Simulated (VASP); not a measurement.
These are LDA (Ceperley-Alder, Perdew-Zunger), VASP's LDA PAW potentials (set 64) (plane waves; VASP 6.6.1) values and carry that method's errors.

VASP input:

KPOINTS:
```
Regular mesh
0
gamma
 6 6 6
0 0 0
```

**POSCAR**
```
Ga2O3
1.0
  4.6263237722  -2.4564887948  -0.0039279200
  4.6263237722   2.4564887948  -0.0039279200
  3.3254156437   0.0000000000   4.0470776193
Ga O
4 6
Cartesian
 10.7627019557   0.0000000000   3.4562507354
  4.4736703617  -0.0000000000   1.4366398457
  1.8153612324   0.0000000000   0.5829710439
  8.1043928264  -0.0000000000   2.6025819336
  4.8072236189  -0.9699475366   3.0333442545
  5.2008451184   1.7132181657   1.8076136743
  7.7708395692   0.9699475366   1.0058775248
  6.8635529403   0.7432706291   3.8311524840
  7.3772180697  -1.7132181657   2.2316081050
  5.7145102478  -0.7432706291   0.2080692953
```

INCAR:
```
SYSTEM = Ga2O3
PREC = Accurate; ENCUT = 620; LREAL = .False.
LASPH = .True.
EDIFF = 1E-6; NELM = 100; ALGO = Normal
LMAXMIX = 4
ISMEAR = 0; SIGMA = 0.05
IBRION = 2; NSW = 40; ISIF = 4
EDIFFG = -0.005
LWAVE = .False.; LCHARG = .False.
```

POTCAR, in this order: Ga_d O (LDA.64 set). Program: vasp_std.

Output of the run:

OUTCAR:
```
 ion  position               nearest neighbor table
   1  0.856  0.856  0.856-   9 1.90   7 1.90   8 1.90  10 2.04   6 2.04   5 2.04   4 2.79   3 2.90
                             3 2.90   3 2.90
   2  0.356  0.356  0.356-  10 1.90   5 1.90   6 1.90   9 2.04   8 2.04   7 2.04   3 2.79   4 2.90
                             4 2.90   4 2.90
   3  0.144  0.144  0.144-   6 1.90   5 1.90  10 1.90   8 2.04   9 2.04   7 2.04   2 2.79   1 2.90
                             1 2.90   1 2.90
   4  0.644  0.644  0.644-   8 1.90   7 1.90   9 1.90   6 2.04  10 2.04   5 2.04   1 2.79   2 2.90
                             2 2.90   2 2.90
   5  0.447  0.053  0.750-   2 1.90   3 1.90   1 2.04   4 2.04
   6  0.053  0.750  0.447-   3 1.90   2 1.90   4 2.04   1 2.04
   7  0.553  0.947  0.250-   1 1.90   4 1.90   3 2.04   2 2.04
   8  0.250  0.553  0.947-   4 1.90   1 1.90   3 2.04   2 2.04
   9  0.947  0.250  0.553-   1 1.90   4 1.90   2 2.04   3 2.04
  10  0.750  0.447  0.053-   2 1.90   3 1.90   1 2.04   4 2.04
  LATTYP: Found a trigonal (rhomboedric) cell.
 ALAT       =     5.2380553904
 COS(alpha) =     0.5601350094
 Subroutine PRICEL returns:
 Original cell was already a primitive cell.
 Subroutine GETGRP returns: Found 12 space group operations
The static configuration has the point symmetry S_6 .
 The point group associated with its full space group is D_3d.
The dynamic configuration has the point symmetry S_6 .
 Subroutine INISYM returns: Found 12 space group operations
...
```

**OSZICAR**
```
       N       E                     dE             d eps       ncg     rms          rms(c)
DAV:   1     0.129603994769E+04    0.12960E+04   -0.45308E+04  3952   0.361E+03
DAV:   2     0.214089463617E+03   -0.10820E+04   -0.10363E+04  3408   0.901E+02
DAV:   3    -0.541401715104E+02   -0.26823E+03   -0.26131E+03  3788   0.291E+02
DAV:   4    -0.759416921307E+02   -0.21802E+02   -0.21583E+02  4136   0.886E+01
DAV:   5    -0.767870447543E+02   -0.84535E+00   -0.84306E+00  4488   0.177E+01    0.168E+01
DAV:   6    -0.682959920498E+02    0.84911E+01   -0.31934E+01  6096   0.658E+01    0.450E+00
DAV:   7    -0.683513815172E+02   -0.55389E-01   -0.31730E+00  3676   0.102E+01    0.310E+00
DAV:   8    -0.682515882720E+02    0.99793E-01   -0.50149E-01  5044   0.594E+00    0.115E+00
DAV:   9    -0.682243480790E+02    0.27240E-01   -0.18676E-01  5332   0.508E+00    0.169E-01
DAV:  10    -0.682246397474E+02   -0.29167E-03   -0.11917E-02  4860   0.112E+00    0.557E-02
DAV:  11    -0.682246455466E+02   -0.57992E-05   -0.13796E-03  4272   0.463E-01    0.102E-02
DAV:  12    -0.682246667015E+02   -0.21155E-04   -0.23758E-04  4300   0.128E-01    0.100E-02
DAV:  13    -0.682246668303E+02   -0.12881E-06   -0.15870E-05  4580   0.255E-02    0.423E-03
DAV:  14    -0.682246666353E+02    0.19501E-06   -0.84939E-07  2152   0.928E-03
   1 F= -.68224667E+02 E0= -.68224667E+02  d E =-.682247E+02
       N       E                     dE             d eps       ncg     rms          rms(c)
DAV:   1    -0.682284317342E+02   -0.37649E-02   -0.13282E-01  3488   0.214E+00    0.388E-01
DAV:   2    -0.682266925079E+02    0.17392E-02   -0.48077E-03  4304   0.737E-01    0.234E-01
DAV:   3    -0.682255452665E+02    0.11472E-02   -0.12209E-03  4928   0.413E-01    0.149E-02
DAV:   4    -0.682255872530E+02   -0.41987E-04   -0.47604E-04  3616   0.172E-01    0.110E-02
DAV:   5    -0.682255855618E+02    0.16912E-05   -0.18724E-05  4936   0.344E-02    0.399E-03
DAV:   6    -0.682255855682E+02   -0.63392E-08   -0.16797E-06  2556   0.122E-02
   2 F= -.68225586E+02 E0= -.68225586E+02  d E =-.918933E-03
       N       E                     dE             d eps       ncg     rms          rms(c)
DAV:   1    -0.682263322905E+02   -0.74673E-03   -0.31656E-02  3472   0.104E+00    0.190E-01
DAV:   2    -0.682259165494E+02    0.41574E-03   -0.11504E-03  4300   0.361E-01    0.114E-01
DAV:   3    -0.682256423706E+02    0.27418E-03   -0.29072E-04  4916   0.202E-01    0.728E-03
DAV:   4    -0.682256524706E+02   -0.10100E-04   -0.11451E-04  3604   0.840E-02    0.537E-03
DAV:   5    -0.682256520109E+02    0.45972E-06   -0.40284E-06  3636   0.176E-02
   3 F= -.68225652E+02 E0= -.68225652E+02  d E =-.985376E-03
       N       E                     dE             d eps       ncg     rms          rms(c)
DAV:   1    -0.682256955644E+02   -0.43094E-04   -0.16896E-03  3440   0.242E-01    0.438E-02
DAV:   2    -0.682256737406E+02    0.21824E-04   -0.62486E-05  4236   0.849E-02    0.264E-02
DAV:   3    -0.682256591309E+02    0.14610E-04   -0.15126E-05  4804   0.464E-02    0.171E-03
DAV:   4    -0.682256596574E+02   -0.52652E-06   -0.59620E-06  3392   0.192E-02
   4 F= -.68225660E+02 E0= -.68225660E+02  d E =-.993022E-03
       N       E                     dE             d eps       ncg     rms          rms(c)
DAV:   1    -0.682257000091E+02   -0.40878E-04   -0.49984E-02  4280   0.109E+00    0.392E-02
DAV:   2    -0.682258097615E+02   -0.10975E-03   -0.13099E-03  4440   0.251E-01    0.216E-02
DAV:   3    -0.682258025041E+02    0.72574E-05   -0.31505E-05  5048   0.387E-02    0.343E-03
DAV:   4    -0.682258027145E+02   -0.21044E-06   -0.41037E-06  3260   0.155E-02
   5 F= -.68225803E+02 E0= -.68225803E+02  d E =-.143057E-03
       N       E                     dE             d eps       ncg     rms          rms(c)
DAV:   1    -0.682258027394E+02   -0.23536E-06   -0.53359E-03  4336   0.357E-01    0.129E-02
DAV:   2    -0.682258142860E+02   -0.11547E-04   -0.13816E-04  4472   0.815E-02    0.715E-03
DAV:   3    -0.682258134377E+02    0.84835E-06   -0.28471E-06  3340   0.130E-02
   6 F= -.68225813E+02 E0= -.68225813E+02  d E =-.153780E-03
       N       E                     dE             d eps       ncg     rms          rms(c)
DAV:   1    -0.682258010049E+02    0.13281E-04   -0.14396E-02  3396   0.594E-01    0.234E-02
DAV:   2    -0.682258378854E+02   -0.36880E-04   -0.47389E-04  4740   0.141E-01    0.146E-02
DAV:   3    -0.682258341644E+02    0.37210E-05   -0.12668E-05  3984   0.245E-02    0.836E-03
DAV:   4    -0.682258326081E+02    0.15563E-05   -0.46386E-06  3316   0.167E-02    0.137E-03
DAV:   5    -0.682258327305E+02   -0.12244E-06   -0.16170E-06  2000   0.936E-03
   7 F= -.68225833E+02 E0= -.68225833E+02  d E =-.192928E-04
```

**OUTCAR**
```
------------------------ aborting loop because EDIFF is reached ----------------------------------------
  FORCE on cell =-STRESS in cart. coord.  units (eV):
  Direction    XX          YY          ZZ          XY          YZ          ZX
  --------------------------------------------------------------------------------------
  Total        4.1735195      4.1617927      4.1630014      0.0000000      0.0000000      0.0037667
  in kB       72.6420040     72.4378926     72.4589307      0.0000000      0.0000000      0.0655604
  external PRESSURE =      72.5129424 kB  Pullay stress =       0.0000000 kB
  volume of cell :       92.05
      direct lattice vectors                 reciprocal lattice vectors
     4.613205568 -2.460551955 -0.010604387     0.108181111 -0.203206439 -0.088481900
     4.613205568  2.460551955 -0.010604387     0.108181111  0.203206439 -0.088481900
     3.310145730 -0.000000000  4.047101657     0.000566921  0.000000000  0.246626720
 POSITION                                       TOTAL-FORCE (eV/Angst)
 -----------------------------------------------------------------------------------
     10.73069     -0.00000      3.44597         0.000848     -0.000000      0.000272
      4.46241     -0.00000      1.43302         0.000848     -0.000000      0.000272
      1.80587     -0.00000      0.57992        -0.000848     -0.000000     -0.000272
      8.07415     -0.00000      2.59287        -0.000848      0.000000     -0.000272
      4.78921     -0.97196      3.03002         0.000000      0.001131     -0.000000
      5.18338      1.71625      1.80260         0.000299     -0.000565     -0.000932
      7.74734      0.97196      0.99587         0.000000     -0.001131     -0.000000
      6.83845      0.74430      3.82615         0.000299      0.000565     -0.000932
      7.35318     -1.71625      2.22329        -0.000299      0.000565      0.000932
      5.69811     -0.74430      0.19974        -0.000299     -0.000565      0.000932
 -----------------------------------------------------------------------------------
    total drift:                               -0.000000      0.000000     -0.000000
  FREE ENERGIE OF THE ION-ELECTRON SYSTEM (eV)
  ---------------------------------------------------
  free  energy   TOTEN  =       -68.2258327305 eV

  energy  without entropy=      -68.2258327305  energy(sigma->0) =      -68.22583273

 reached required accuracy - stopping structural energy minimisation
```
(Selected blocks of OUTCAR.)

### CONTCAR
```
Ga2O3
   1.00000000000000
     4.6132055684778592   -2.4605519553163742   -0.0106043873018956
     4.6132055684778592    2.4605519553163742   -0.0106043873018956
     3.3101457296507144   -0.0000000000000000    4.0471016566013791
  Ga              O
     4     6
Direct
     0.8559516944632968    0.8559516944632968    0.8559516944620607
     0.3559516944632969    0.3559516944632969    0.3559516944620606
     0.1440483055367031    0.1440483055367031    0.1440483055379393
     0.6440483055367032    0.6440483055367032    0.6440483055379393
     0.4475081193002355    0.0524918806997645    0.7500000000000000
     0.0524918806998173    0.7500000000000527    0.4475081193001583
     0.5524918806997646    0.9475081193002354    0.2500000000000000
     0.2500000000000527    0.5524918806998174    0.9475081193001583
     0.9475081193001826    0.2499999999999472    0.5524918806998417
     0.7499999999999473    0.4475081193001827    0.0524918806998417
```

The compound is Ga2O3 in the corundum structure, the metastable α form; monoclinic β is stable. This cell is one point of a volume scan, at 0.97 of the reference volume. Symmetry was kept, so distortions that lower it aren't found.
